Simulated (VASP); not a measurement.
Level of theory: LDA (Ceperley-Alder, Perdew-Zunger), VASP's LDA PAW potentials (set 64) (plane waves; VASP).

A VASP calculation is set up with these files.

**KPOINTS**
```
K-points
0
G
 8 8 2
```

### INCAR
```
ALGO  =  Normal
EDIFF  =  1E-6
EDIFFG  =  -0.02
ENCUT  =  500
IBRION  =  2
ISIF  =  3
ISMEAR  =  0
LASPH  =  .TRUE.
LCHARG  =  .FALSE.
LMAXMIX  =  4
LREAL  =  .FALSE.
LWAVE  =  .FALSE.
NELM  =  100
NSW  =  40
PREC  =  Accurate
PSTRESS  =  50
SIGMA  =  0.05
SYSTEM  =  MoS2
```

**POSCAR**
```
MoS2
1.0
  1.5432863976  -2.6730500903   0.0000000000
  1.5432863976   2.6730500903   0.0000000000
  0.0000000000   0.0000000000  11.4840300322
Mo S
2 4
direct
  0.3333330000   0.6666670000   0.2500000000
  0.6666670000   0.3333330000   0.7500000000
  0.3333330000   0.6666670000   0.8856828347
  0.6666670000   0.3333330000   0.3856828347
  0.6666670000   0.3333330000   0.1143171653
  0.3333330000   0.6666670000   0.6143171653
```

POTCAR, in this order: Mo_sv S (LDA.64 set). Program: vasp_std.

Question: What does the run give for the energy per atom (σ→0), without the pressure–volume term?

Answer: 
- energy per atom (σ→0) = -785.6 kJ/mol of atoms

**OSZICAR**
```
...
DAV:   9    -0.488637087522E+02   -0.10882E-01   -0.14189E-01  1649   0.176E+00    0.129E+00
DAV:  10    -0.488542064546E+02    0.95023E-02   -0.59617E-02  1495   0.145E+00    0.221E-01
DAV:  11    -0.488542283131E+02   -0.21858E-04   -0.27538E-03  1525   0.292E-01    0.157E-01
DAV:  12    -0.488542131837E+02    0.15129E-04   -0.19955E-04  1430   0.718E-02    0.831E-02
DAV:  13    -0.488541897454E+02    0.23438E-04   -0.16181E-04  1624   0.724E-02    0.212E-02
DAV:  14    -0.488541901292E+02   -0.38388E-06   -0.18867E-05  1545   0.279E-02    0.167E-02
DAV:  15    -0.488541893624E+02    0.76681E-06   -0.16602E-06  1085   0.849E-03
   1 F= -.45897284E+02 E0= -.45897284E+02  d E =-.458973E+02
```

The compound is MoS2 in the 2H layered structure. It was relaxed first under an external pressure of 5 GPa. With PSTRESS set, F and E0 in the last line of OSZICAR are enthalpies: they include the pressure–volume term, which the energy per atom above leaves out.
